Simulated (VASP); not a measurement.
Consider the following.

```
CELL_PARAMETERS angstrom
      1.60520    -2.78029     0.00000
      1.60520     2.78029     0.00000
      0.00000     0.00000     5.11355
ATOMIC_POSITIONS crystal
  Mg 0.33333 0.66667 0.25000
  Mg 0.66667 0.33333 0.75000
```

All values below come from PBE GGA, VASP's PBE PAW potentials (set 64) (plane waves; VASP 6.6.1). Settings: 480 eV cut-off, 12×12×8 Γ-centred mesh, first-order Methfessel-Paxton smearing of 0.10 eV, potentials Mg.

Each row applies one change to this cell, which was relaxed at other settings and keeps the small stress of the first row; at a fixed cut-off the stress holds a Pulay part, so it need not integrate to ΔE exactly. Stress is in GPa, positive when the cell is compressed.

| change | ΔE (meV/atom) | σxx | σyy | σzz | largest shear component, with its sign (GPa) | largest force (eV/Å) |
|---|---|---|---|---|---|---|
| none | 0.0 | 0.03 | 0.03 | 0.06 | 0.00 | 0.000 |
| biaxial strain of +2.0 % in the yz plane | 4.8 | -0.79 | -1.44 | -1.67 | 0.00 | 0.014 |
| isotropic strain of +4.0 % | 32.9 | -3.25 | -3.25 | -3.61 | 0.00 | 0.000 |
| isotropic strain of +2.0 % | [?] | [?] | [?] | [?] | [?] | [?] |
| atom 1 (Mg) moved by -0.100 Å along x | 1.9 | 0.02 | 0.04 | 0.14 | -0.32 | 0.077 |
| atom 2 (Mg) moved by 0.025 Å along z | 0.5 | 0.04 | 0.04 | 0.08 | 0.00 | 0.076 |
| biaxial strain of -1.5 % in the yz plane | [?] | [?] | [?] | [?] | [?] | [?] |
| atom 2 (Mg) moved by -0.050 Å along y | 0.5 | 0.20 | -0.13 | 0.08 | 0.00 | 0.036 |

### Question
Some entries are withheld; supply them.

### Answer

- isotropic strain of +2.0 %, ΔE (meV/atom): 8.5
- isotropic strain of +2.0 %, σxx: -1.84
- isotropic strain of +2.0 %, σyy: -1.84
- isotropic strain of +2.0 %, σzz: -2.03
- isotropic strain of +2.0 %, largest shear component, with its sign (GPa): 0.00
- isotropic strain of +2.0 %, largest force (eV/Å): 0.000
- biaxial strain of -1.5 % in the yz plane, ΔE (meV/atom): 3.4
- biaxial strain of -1.5 % in the yz plane, σxx: 0.61
- biaxial strain of -1.5 % in the yz plane, σyy: 1.55
- biaxial strain of -1.5 % in the yz plane, σzz: 1.58
- biaxial strain of -1.5 % in the yz plane, largest shear component, with its sign (GPa): 0.00
- biaxial strain of -1.5 % in the yz plane, largest force (eV/Å): 0.016

Failed runs are left out, and for metals the shear rows, which the mesh's noise covers.

The compound is Mg in the hcp structure.
